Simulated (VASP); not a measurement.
```
CELL_PARAMETERS angstrom
      2.78821     0.00000     0.00000
      0.00000     2.78821     0.00000
      0.00000     0.00000    27.03421
ATOMIC_POSITIONS crystal
  Pd 0.00000 0.50000 0.31948
  Pd 0.50000 0.00000 0.39139
  Pd 0.00000 0.50000 0.46371
  Pd 0.50000 0.00000 0.53629
  Pd 0.00000 0.50000 0.60861
  Pd 0.50000 0.00000 0.68052
```

All values below come from PBE GGA, VASP's PBE PAW potentials (set 64) (plane waves; VASP). Numerical set-up: PREC = Normal, 400 eV cut-off, 10×10×1 Γ-centred mesh, first-order Methfessel-Paxton smearing of 0.10 eV, potentials Pd.

What does the run give for the energy per atom (σ→0), band gap (on the k-mesh) with the smallest direct gap where there is one?

```json
{
  "band gap (on the k-mesh)": "none (metal, semimetal or under 0.01 eV)",
  "energy per atom (σ→0)": "-4.974 eV/atom"
}
```

Total energies compare only between runs with the same potentials, cut-off and functional.

The cell is a thin slab with vacuum, built from Pd (fcc): (100) face.
